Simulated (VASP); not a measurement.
```xyz
2
Lattice="1.3584 -2.4008 0.0000 1.3584 2.4008 0.0000 0.0000 0.0000 4.4856" Properties=species:S:1:pos:R:3 pbc="T T T"
Re     1.3584     0.8003     1.1214
Re     1.3584    -0.8003     3.3642
```

These are PBE GGA, VASP's PBE PAW potentials (set 64) (plane waves; VASP) values and carry that method's errors. Run with 480 eV cut-off, 14×14×8 Γ-centred mesh, first-order Methfessel-Paxton smearing of 0.10 eV, potentials Re.

Task: Give the stress tensor in GPa (positive for a compressed cell).

Result: 
```
14.05   0.00   0.00
 0.00   5.37   0.00
 0.00   0.00   5.04
```
The pressure is its mean diagonal, 8.15 GPa.

The compound is Re in the hcp structure. This cell was strained or had an atom moved on purpose.
